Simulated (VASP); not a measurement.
# TaO2 (P-3m1) in VASP: notebook

Runs on TaO2. Level: r2SCAN. Tasks: single point.

All numbers are computed with VASP 6.6.1; they aren't measurements. Logs are shortened: lines on timing, memory, paths and dates and some standing lists are left out, and cuts for length are marked.

### Step 1. The cell of the first run

It takes space group P-3m1 (No. 164, trigonal). Conventional cell: a = 2.889 Å, b = 2.889 Å, c = 4.590 Å, α = 90.00°, β = 90.00°, γ = 120.00°. Ta (site symmetry -3m) has 6 O at 2.02 Å within 2.7 Å. Within 2.7 Å of O (site symmetry 3m) lie 3 Ta at 2.02 Å.

### Step 2. Single point, r2SCAN, collinear spin

POSCAR reads:

```
TaO2
1.0
    2.8886000000      0.0000000000      0.0000000000
   -1.4443000000      2.5016009814      0.0000000000
    0.0000000000      0.0000000000      4.5895292029
Ta O
1 2
Direct
    0.0000000000      0.0000000000      0.0000000000
    0.3333333333      0.6666666667      0.2483402003
    0.6666666667      0.3333333333      0.7516597997
```

INCAR.step1 reads:

```
  PREC = Accurate
  ENCUT = 520
  ISMEAR = 0
  SIGMA = 0.1
  LREAL = F
  LASPH = T
  NELM = 150
  ISPIN = 2
  MAGMOM = 1 0 0
  LMAXMIX = 4
  NBANDS = 22
  GGA = PE
  ALGO = Normal
  EDIFF = 1E-4
  LWAVE = T
  LCHARG = F
```

INCAR.step2 reads:

```
  PREC = Accurate
  ENCUT = 520
  EDIFF = 1E-7
  ISMEAR = 0
  SIGMA = 0.1
  LREAL = F
  LASPH = T
  NELM = 150
  ALGO = Normal
  ISIF = 2
  LWAVE = F
  LCHARG = T
  ISPIN = 2
  MAGMOM = 1 0 0
  LORBIT = 11
  LMAXMIX = 4
  METAGGA = R2SCAN
  LMIXTAU = T
  LELF = T
  LVHAR = T
  NBANDS = 22
  ISTART = 1
```

KPOINTS reads:

```
Automatic mesh
0
Gamma
  6 6 4
```

Potentials or basis: VASP PAW PBE potentials, release 64 (Ta_pv, O).

Run with:

```
cat potpaw_PBE.64/Ta_pv/POTCAR potpaw_PBE.64/O/POTCAR > POTCAR
cp INCAR.step1 INCAR
mpirun -np 1 vasp_std > vasp.out
cp INCAR.step2 INCAR
mpirun -np 1 vasp_std > vasp.out
```

OUTCAR:

```text
PREC = Accurate
   ENCUT = 520
   EDIFF = 1E-7
   ISMEAR = 0
   LREAL = F
   LASPH = T
   NELM = 150
   ISIF = 2
   ISPIN = 2
   LORBIT = 11
   METAGGA = R2SCAN
   ISTART = 1

 ion  position               nearest neighbor table
   1  0.000  0.000  0.000-   2 2.02   3 2.02   3 2.02   2 2.02   3 2.02   2 2.02
   2  0.333  0.667  0.248-   1 2.02   1 2.02   1 2.02
   3  0.667  0.333  0.752-   1 2.02   1 2.02   1 2.02

  LATTYP: Found a hexagonal cell.
 ALAT       =     2.8886000000
 C/A-ratio  =     1.5888420698

  Lattice vectors:

 A1 = (   2.8886000000,   0.0000000000,   0.0000000000)
 A2 = (  -1.4443000000,   2.5016009814,   0.0000000000)
 A3 = (   0.0000000000,   0.0000000000,   4.5895292029)

Analysis of symmetry for initial positions (statically):
=====================================================================
 Subroutine PRICEL returns:
 Original cell was already a primitive cell.

 Routine SETGRP: Setting up the symmetry group for a
 hexagonal supercell.

 Subroutine GETGRP returns: Found 12 space group operations
 (whereof 12 operations were pure point group operations)
 out of a pool of 24 trial point group operations.

The static configuration has the point symmetry D_3d.

Analysis of symmetry for dynamics (positions and initial velocities):
=====================================================================
 Subroutine PRICEL returns:
 Original cell was already a primitive cell.

 Routine SETGRP: Setting up the symmetry group for a
 hexagonal supercell.

 Subroutine GETGRP returns: Found 12 space group operations
 (whereof 12 operations were pure point group operations)
 out of a pool of 24 trial point group operations.

The dynamic configuration has the point symmetry D_3d.

Analysis of structural, dynamic, and magnetic symmetry:
=====================================================================
 Subroutine PRICEL returns:
 Original cell was already a primitive cell.

 Routine SETGRP: Setting up the symmetry group for a
 hexagonal supercell.

 Subroutine GETGRP returns: Found 12 space group operations
 (whereof 12 operations were pure point group operations)
 out of a pool of 24 trial point group operations.

The overall configuration has the point symmetry D_3d.

 Subroutine INISYM returns: Found 12 space group operations
 (whereof 12 operations are pure point group operations),
 and found     1 'primitive' translations
[... 118 lines left out ...]
  Fermi-wavevector in a.u.,A,eV,Ry     =   1.449082  2.738368 28.570033  2.099838
  Thomas-Fermi vector in A             =   2.566849
   LORBIT       =     11    0 simple, 1 ext, 2 COOP (PROOUT), +10 PAW based schemes
   METAGGA = R2SCAN    functional components
   LHFCALC =     F    Hartree Fock is set to
   AEXX    =    0.0000 exact exchange contribution
   IVDW    =     0    specifies the selected vdW correction
   LEPSILON=     F    determine dielectric tensor
   LRPA    =     F    only Hartree local field effects (RPA)
 spin polarized calculation
 Gauss-broadening in eV      SIGMA  =   0.10
  energy-cutoff  :      520.00
  volume of cell :       33.16
 maximum number of plane-waves:       911
 NGX is ok and might be reduce to    24
   NGX = 11   NGY = 11   NGZ = 17

 number of electron      22.9999998 magnetization       0.4972476

 Free energy of the ion-electron system (eV)
  ---------------------------------------------------
  ext. energy  EPLUGINS =         0.00000000
  ---------------------------------------------------
  free energy    TOTEN  =       -67.51381198 eV

  energy without entropy =      -67.51136322  energy(sigma->0) =      -67.51258760

 E-fermi :   5.8490     XC(G=0): -12.4819

 val. band max:        5.7372613650   @ k =   0.1667  -0.0000   0.0000
 cond. band min:       5.9179070719   @ k =   0.1667   0.1667   0.5000
 fundamental gap:      0.1806457069
 Fermi energy:         5.8489893844

 spin component 1

 k-point     1 :       0.0000    0.0000    0.0000
  band No.  band energies     occupation
      1     -32.0447      1.00000
      2     -31.4555      1.00000
      3     -31.4555      1.00000
      4     -17.3581      1.00000
      5     -14.9114      1.00000
      6      -3.8012      1.00000
[... 589 lines left out ...]
     21      19.8893      0.00000
     22      20.3993      0.00000
 Fermi energy:         5.8489893844

 spin component 2

 k-point     1 :       0.0000    0.0000    0.0000
  band No.  band energies     occupation
      1     -31.7809      1.00000
      2     -31.2014      1.00000
      3     -31.2014      1.00000
      4     -17.2480      1.00000
      5     -14.8092      1.00000
      6      -3.5784      1.00000
[... 589 lines left out ...]
     21      20.2777      0.00000
     22      20.7659      0.00000

------------------------ aborting loop because EDIFF is reached ----------------------------------------

  FORCE on cell =-STRESS in cart. coord.  units (eV):
  Direction    XX          YY          ZZ          XY          YZ          ZX
  --------------------------------------------------------------------------------------
  -------------------------------------------------------------------------------------
  Total        7.6623580      7.6623580      2.8650042      0.0000000      0.0000000      0.0000000
  in kB      370.1684823    370.1684823    138.4083399      0.0000000      0.0000000      0.0000000
  external PRESSURE =     292.9151015 kB  Pullay stress =       0.0000000 kB

 VOLUME and BASIS-vectors are now :
 -----------------------------------------------------------------------------
  energy-cutoff  :      520.00
  volume of cell :       33.16
      direct lattice vectors                 reciprocal lattice vectors
     2.888600000  0.000000000  0.000000000     0.346188465  0.199872003  0.000000000
    -1.444300000  2.501600981  0.000000000     0.000000000  0.399744007  0.000000000
     0.000000000  0.000000000  4.589529203     0.000000000  0.000000000  0.217887272

 POSITION                                       TOTAL-FORCE (eV/Angst)
 -----------------------------------------------------------------------------------
      0.00000      0.00000      0.00000         0.000000     -0.000000      0.000000
     -0.00000      1.66773      1.13976         0.000000      0.000000      0.762363
      1.44430      0.83387      3.44976        -0.000000     -0.000000     -0.762363
 -----------------------------------------------------------------------------------
    total drift:                                0.000000     -0.000000     -0.000000

  FREE ENERGIE OF THE ION-ELECTRON SYSTEM (eV)
  ---------------------------------------------------
  free  energy   TOTEN  =       -67.5138119797 eV

  energy  without entropy=      -67.5113632195  energy(sigma->0) =      -67.51258760

 total charge

# of ion       s       p       d       tot
------------------------------------------
    1        0.349   6.346   2.413   9.107
    2        1.586   3.527   0.000   5.114
    3        1.586   3.527   0.000   5.114
--------------------------------------------------
tot          3.521  13.400   2.413  19.334

 magnetization (x)

# of ion       s       p       d       tot
------------------------------------------
    1        0.003   0.001   0.307   0.312
    2        0.001   0.045   0.000   0.046
    3        0.001   0.045   0.000   0.046
--------------------------------------------------
tot          0.006   0.091   0.307   0.404
```

OUTCAR.step1:

```text
PREC = Accurate
   ENCUT = 520
   ISMEAR = 0
   LREAL = F
[... 1444 lines left out ...]
      0.00000      0.00000      0.00000         0.000000     -0.000000      0.000000
     -0.00000      1.66773      1.13976         0.000000      0.000000      1.174907
      1.44430      0.83387      3.44976        -0.000000     -0.000000     -1.174907
 -----------------------------------------------------------------------------------
    total drift:                                0.000000     -0.000000     -0.000000

  FREE ENERGIE OF THE ION-ELECTRON SYSTEM (eV)
  ---------------------------------------------------
  free  energy   TOTEN  =       -28.1120739932 eV

  energy  without entropy=      -28.1009054687  energy(sigma->0) =      -28.10648973
```

OSZICAR.step1:

```text
N       E                     dE             d eps       ncg     rms          rms(c)
DAV:   1     0.171125910774E+03    0.17113E+03   -0.12840E+04  2112   0.106E+03
DAV:   2    -0.248954288068E+02   -0.19602E+03   -0.18886E+03  2494   0.316E+02
DAV:   3    -0.325031319583E+02   -0.76077E+01   -0.75478E+01  2604   0.607E+01
DAV:   4    -0.325444212517E+02   -0.41289E-01   -0.41286E-01  2308   0.493E+00
DAV:   5    -0.325446700777E+02   -0.24883E-03   -0.24883E-03  2490   0.361E-01    0.343E+01
DAV:   6    -0.283391170659E+02    0.42056E+01   -0.17463E+01  2324   0.321E+01    0.138E+01
DAV:   7    -0.281641452310E+02    0.17497E+00   -0.16887E+00  2274   0.910E+00    0.108E+01
DAV:   8    -0.281198986236E+02    0.44247E-01   -0.22700E-01  2304   0.401E+00    0.261E+00
DAV:   9    -0.281123852114E+02    0.75134E-02   -0.11311E-02  2334   0.918E-01    0.566E-01
DAV:  10    -0.281116664621E+02    0.71875E-03   -0.13841E-03  2418   0.306E-01    0.142E-01
DAV:  11    -0.281120143097E+02   -0.34785E-03   -0.11455E-03  2298   0.251E-01    0.481E-02
DAV:  12    -0.281120739932E+02   -0.59684E-04   -0.59636E-05  1524   0.560E-02
   1 F= -.28112074E+02 E0= -.28106490E+02  d E =-.111685E-01  mag=     0.3811
```

It took 97 s on 1 thread of Intel Xeon Platinum 8488C (Sapphire Rapids), shared host; peak memory 0.19 GiB.

Results:

```yaml
Free_energy: -67.5138 eV
Pressure: 29.3 GPa
Largest_force: 0.762 eV/Å
Net_moment: 0.50 μB per cell
Site_moments: Ta +0.31; O +0.05 μB
Valence_electrons_inside_the_program's_atomic_spheres: Ta 9.11; O 5.11
```

Forces on the atoms (eV/Å):
```
Ta   0.000  0.000  0.000
O    0.000  0.000  0.762
O    0.000  0.000 -0.762
```

Stress tensor (GPa, compression positive):
```
37.02  0.00  0.00
 0.00 37.02  0.00
 0.00  0.00 13.84
```

Caveat: the k points lie up to 0.42 Å⁻¹ apart; an empty level that is flat over the whole mesh marks a ghost state of the potentials, not a band; the PAW data sets were made with another functional, which shifts forces and pressure a little; spin-orbit coupling is left out, which moves the levels of the heavy elements.

### Step 3. Single point, r2SCAN, collinear spin

This run uses another cell than the first one, of 12.99 Å³/atom.

POSCAR reads:

```
TaO2
1.0
    3.0547253200      0.0000000000      0.0000000000
   -1.5273626600      2.6454697287      0.0000000000
    0.0000000000      0.0000000000      4.8238293012
Ta O
1 2
Direct
    0.0000000000      0.0000000000      0.0000000000
    0.3333333333      0.6666666667      0.2239576314
    0.6666666667      0.3333333333      0.7760423686
```

INCAR.step1, as its differences from that of step 2:

```diff
@@ -8,3 +8,3 @@
   ISPIN = 2
-  MAGMOM = 1 0 0
+  MAGMOM = 0.18 0 0
   LMAXMIX = 4
```

INCAR.step2 reads:

```
  PREC = Accurate
  ENCUT = 520
  EDIFF = 1E-6
  ISMEAR = 0
  SIGMA = 0.1
  LREAL = F
  LASPH = T
  NELM = 150
  ALGO = Normal
  ISIF = 2
  LWAVE = F
  LCHARG = F
  ISPIN = 2
  MAGMOM = 0.18 0 0
  LORBIT = 11
  LMAXMIX = 4
  METAGGA = R2SCAN
  LMIXTAU = T
  NBANDS = 22
  ISTART = 1
```

KPOINTS is that of step 2.

Potentials or basis: VASP PAW PBE potentials, release 64 (Ta_pv, O).

Run with:

```
cat potpaw_PBE.64/Ta_pv/POTCAR potpaw_PBE.64/O/POTCAR > POTCAR
cp INCAR.step1 INCAR
mpirun -np 1 vasp_std > vasp.out
cp INCAR.step2 INCAR
mpirun -np 1 vasp_std > vasp.out
```

OUTCAR:

```text
PREC = Accurate
   ENCUT = 520
   EDIFF = 1E-6
   ISMEAR = 0
   LREAL = F
   LASPH = T
   NELM = 150
   ISIF = 2
   ISPIN = 2
   LORBIT = 11
   METAGGA = R2SCAN
   ISTART = 1

 ion  position               nearest neighbor table
   1  0.000  0.000  0.000-   2 2.07   3 2.07   2 2.07   3 2.07   3 2.07   2 2.07
   2  0.333  0.667  0.224-   1 2.07   1 2.07   1 2.07
   3  0.667  0.333  0.776-   1 2.07   1 2.07   1 2.07

  LATTYP: Found a hexagonal cell.
 ALAT       =     3.0547253200
 C/A-ratio  =     1.5791368440

  Lattice vectors:

 A1 = (   3.0547253200,   0.0000000000,   0.0000000000)
 A2 = (  -1.5273626600,   2.6454697287,   0.0000000000)
 A3 = (   0.0000000000,   0.0000000000,   4.8238293012)

Analysis of symmetry for initial positions (statically):
=====================================================================
 Subroutine PRICEL returns:
 Original cell was already a primitive cell.

 Routine SETGRP: Setting up the symmetry group for a
[... 1393 lines left out ...]
     21      17.3574      0.00000
     22      17.8886      0.00000

------------------------ aborting loop because EDIFF is reached ----------------------------------------

  FORCE on cell =-STRESS in cart. coord.  units (eV):
  Direction    XX          YY          ZZ          XY          YZ          ZX
  --------------------------------------------------------------------------------------
  -------------------------------------------------------------------------------------
  Total        0.4208644      0.4208644      0.1868512      0.0000000      0.0000000      0.0000000
  in kB       17.2976012     17.2976012      7.6796181      0.0000000      0.0000000      0.0000000
  external PRESSURE =      14.0916069 kB  Pullay stress =       0.0000000 kB

 VOLUME and BASIS-vectors are now :
 -----------------------------------------------------------------------------
  energy-cutoff  :      520.00
  volume of cell :       38.98
      direct lattice vectors                 reciprocal lattice vectors
     3.054725320  0.000000000  0.000000000     0.327361676  0.189002352  0.000000000
    -1.527362660  2.645469729  0.000000000     0.000000000  0.378004703  0.000000000
     0.000000000  0.000000000  4.823829301     0.000000000  0.000000000  0.207304185

 POSITION                                       TOTAL-FORCE (eV/Angst)
 -----------------------------------------------------------------------------------
      0.00000      0.00000      0.00000        -0.000000      0.000000     -0.000000
     -0.00000      1.76365      1.08033         0.000000     -0.000000      0.086327
      1.52736      0.88182      3.74350         0.000000      0.000000     -0.086327
 -----------------------------------------------------------------------------------
    total drift:                                0.000000     -0.000000     -0.000000

  FREE ENERGIE OF THE ION-ELECTRON SYSTEM (eV)
  ---------------------------------------------------
  free  energy   TOTEN  =       -67.9298843625 eV

  energy  without entropy=      -67.9238472639  energy(sigma->0) =      -67.92686581

 total charge

# of ion       s       p       d       tot
------------------------------------------
    1        0.321   6.274   2.241   8.836
    2        1.577   3.499   0.000   5.076
    3        1.577   3.499   0.000   5.076
--------------------------------------------------
tot          3.475  13.272   2.241  18.987

 magnetization (x)

# of ion       s       p       d       tot
------------------------------------------
    1        0.008   0.002   0.415   0.425
    2        0.001   0.027   0.000   0.029
    3        0.001   0.027   0.000   0.029
--------------------------------------------------
tot          0.010   0.057   0.415   0.482
```

OUTCAR.step1:

```text
PREC = Accurate
   ENCUT = 520
   ISMEAR = 0
   LREAL = F
[... 1444 lines left out ...]
      0.00000      0.00000      0.00000        -0.000000      0.000000      0.000000
     -0.00000      1.76365      1.08033        -0.000000      0.000000      0.461139
      1.52736      0.88182      3.74350         0.000000     -0.000000     -0.461139
 -----------------------------------------------------------------------------------
    total drift:                                0.000000     -0.000000     -0.000000

  FREE ENERGIE OF THE ION-ELECTRON SYSTEM (eV)
  ---------------------------------------------------
  free  energy   TOTEN  =       -28.6033251650 eV

  energy  without entropy=      -28.5947184728  energy(sigma->0) =      -28.59902182
```

It took 89 s on 1 thread of Intel Xeon Platinum 8488C (Sapphire Rapids), shared host; peak memory 0.19 GiB.

What came out:

```
Free energy                                           : -67.9299 eV
Pressure                                              : 1.4 GPa
Largest force                                         : 0.086 eV/Å
Net moment                                            : 0.60 μB per cell
Site moments                                          : Ta +0.42; O +0.03 μB
Valence electrons inside the program's atomic spheres : Ta 8.84; O 5.08
```

Forces on the atoms (eV/Å):
```
Ta   0.000  0.000  0.000
O    0.000  0.000  0.086
O    0.000  0.000 -0.086
```

Stress tensor (GPa, compression positive):
```
1.73 0.00 0.00
0.00 1.73 0.00
0.00 0.00 0.77
```

Caveat: the k points lie up to 0.40 Å⁻¹ apart; an empty level that is flat over the whole mesh marks a ghost state of the potentials, not a band; the PAW data sets were made with another functional, which shifts forces and pressure a little; spin-orbit coupling is left out, which moves the levels of the heavy elements.
